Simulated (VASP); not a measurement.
VASP input:

### KPOINTS
```
K-points
0
G
  8 8 8
0 0 0
```

**POSCAR**
```
CdSe
4.3779320
  0.0000000000   0.7071067071   0.7071067071
  0.7071067071   0.0000000000   0.7071067071
  0.7071067071   0.7071067071   0.0000000000
Cd Se
1 1
Direct
  1.0000000000   1.0000000000   1.0000000000
  0.2580758090   0.2419241910   0.2580758090
```

**INCAR**
```
! general
SYSTEM   =  CdSe
PREC     =  Accurate
ENCUT    =  480   ! plane-wave cut-off (eV)
LREAL    =  .False.   ! projection in real space or not
LASPH    =  .True.   ! aspherical one-centre terms

! electronic loop
EDIFF    =  1E-7
NELM     =  100
ALGO     =  Normal   ! blocked Davidson
LMAXMIX  =  4

! smearing
ISMEAR   =  0
SIGMA    =  0.05

! functional
GGA      =  PE   ! PBE

! ions
ISIF     =  2

! output
LWAVE    =  .False.
LCHARG   =  .False.
```

POTCAR, in this order: Cd Se (PBE.64 set). Program: vasp_std.

Problem. Translate this PBE calculation to the unnamed code.

Solution. One equivalent input (not run):
Unnamed-code input:
```yaml
crystal:
  lattice:
    - [0.0000000, 3.0956651, 3.0956651]
    - [3.0956651, 0.0000000, 3.0956651]
    - [3.0956651, 3.0956651, 0.0000000]
  atoms:
    - { symbol: Cd, position: [1.0000000, 1.0000000, 1.0000000] }
    - { symbol: Se, position: [0.2580758, 0.2419242, 0.2580758] }
kpoints:
  mp_grid: { grid: [8, 8, 8] }
hamiltonian:
  xc: pbe
  pseudopotentials: { kind: paw }
scf:
  occupations: { method: gaussian, width: 0.05 }
  max_iter: 100
output: { forces: true, stress: true, eigenvalues: true }
```
The two are equivalent in intent, not identical: each code has its own PAW files, so the cut-off isn't converted (ENCUT is set for VASP's; basis.ecutwfc is left out, and the unnamed code then takes the one that its files recommend); the unnamed code stops its SCF on the density residual and VASP on the energy change (EDIFF).

The compound is CdSe in the zinc blende structure, whereas wurtzite is the usual form. This cell was strained or had an atom moved on purpose.
